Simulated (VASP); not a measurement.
Energy against volume of VN (rock salt). Method: r2SCAN meta-GGA, VASP's PBE PAW potentials (set 64) (plane waves; VASP). Run with 520 eV cut-off, 15×15×15 Γ-centred mesh, first-order Methfessel-Paxton smearing of 0.10 eV, potentials V_sv N.

```
V (Å³/atom)  E (eV/atom)
-----------  -----------
8.132          -12.76382
8.391          -12.79194
8.651          -12.80091
8.911          -12.79356
```

Task: Fit these four points and predict the energy of the run at 9.170 Å³/atom.

Result: A cubic in V^(−2/3), the third-order Birch-Murnaghan form, passes through the four points with V0 = 8.66 Å³/atom and B0 = 333 GPa, and gives -12.7725 eV/atom there. The run gave -12.7722 eV/atom, +0.3 meV/atom from the fit; all five points give B0 = 334 GPa.

The compound is VN in the rock salt structure, which distorts at low temperature. It was relaxed first. The run is not spin-polarised, so no magnetic state was tried.
